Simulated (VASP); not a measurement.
Given:

```xyz
2
Lattice="3.9076 -2.2107 -0.0466 3.9076 2.2107 -0.0466 2.7004 0.0000 3.5870" Properties=species:S:1:pos:R:3 pbc="T T T"
Bi     2.5335     0.0000     0.8418
Bi     7.9821     0.0000     2.6520
```

Level of theory: PBEsol GGA, VASP's PBE PAW potentials (set 64) (plane waves; VASP). Numerical set-up: 500 eV cut-off, 10×10×10 Γ-centred mesh, first-order Methfessel-Paxton smearing of 0.10 eV, potentials Bi_d.

Energy and stress use the plane-wave basis of the starting cell.

Task: The ions, cell shape and volume at an external pressure of 10.0 GPa are relaxed. Which structure does the run end with?

Result: 
```xyz
2
Lattice="3.7933 -2.1734 -0.0619 3.7933 2.1734 -0.0619 2.6064 0.0000 3.5104" Properties=species:S:1:pos:R:3 pbc="T T T"
Bi     2.4872     0.0000     0.8263
Bi     7.7059     0.0000     2.5602
```
Space group R-3m (166), at a tolerance of 0.03 Å.

Task: How do energy and volume change from the first to the last step?

Result: The energy (σ→0) changes by +90.6 meV/atom and the volume by -6.3 %, in 8 ionic steps.

This is Bi in the a7 structure, without spin–orbit coupling. The starting cell is already under about 5 GPa, so the changes aren't those from zero pressure. At 10 GPa real bismuth is body-centred cubic: the run follows the a7 phase beyond its range of stability. Symmetry was kept, so distortions that lower it aren't found.
